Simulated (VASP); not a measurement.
Level of theory: PBEsol GGA, VASP's PBE PAW potentials (set 64) (plane waves; VASP 6.6.1).

Input for VASP

**KPOINTS**
```
Automatic
0
Gamma
 7 7 7
```

POSCAR:
```
CdF2
1
   -0.0000000000     2.6597481996     2.6597481996
    2.6597481996    -0.0000000000     2.6597481996
    2.6597481996     2.6597481996     0.0000000000
Cd F
1 2
Direct
  0.0000000000   0.0000000000   0.0000000000
  0.2500000000   0.2500000000   0.2500000000
  0.7500000000   0.7500000000   0.7500000000
```

### INCAR
```
! general
SYSTEM =CdF2
PREC   =Accurate
ENCUT  =620
LREAL  =F
LASPH  =T

! electronic loop
EDIFF  =1E-6
NELM   =100
ALGO   =Normal
LMAXMIX=4

! smearing
ISMEAR =0
SIGMA  =0.05

! functional
GGA    =PS

! ions
IBRION =2
NSW    =40
ISIF   =3
EDIFFG =-0.02
PSTRESS=50

! output
LWAVE  =F
LCHARG =F
```

POTCAR, in this order: Cd F (PBE.64 set). Program: vasp_std.

Predict the energy per atom (σ→0), without the pV term.

| Item | Value |
|---|---|
| energy per atom (σ→0) | -3856 meV/atom |

### OSZICAR
```
...
DAV:   8    -0.115769357948E+02    0.94101E-02   -0.14373E-01   736   0.404E+00    0.667E-01
DAV:   9    -0.115683009996E+02    0.86348E-02   -0.36484E-02   863   0.260E+00    0.930E-02
DAV:  10    -0.115688091083E+02   -0.50811E-03   -0.31467E-03   685   0.615E-01    0.878E-02
DAV:  11    -0.115688854082E+02   -0.76300E-04   -0.85536E-05   782   0.126E-01    0.400E-02
DAV:  12    -0.115689129902E+02   -0.27582E-04   -0.76378E-05   693   0.805E-02    0.183E-02
DAV:  13    -0.115689158352E+02   -0.28451E-05   -0.66911E-06   759   0.331E-02    0.458E-03
DAV:  14    -0.115689159648E+02   -0.12961E-06   -0.49140E-07   527   0.748E-03
   1 F= -.10394530E+02 E0= -.10394530E+02  d E =-.103945E+02
```

The compound is CdF2 in the fluorite structure. It was relaxed first under an external pressure of 5 GPa. F and E0 in the last line of OSZICAR are enthalpies: they include the pV term, which the energy in the table leaves out.
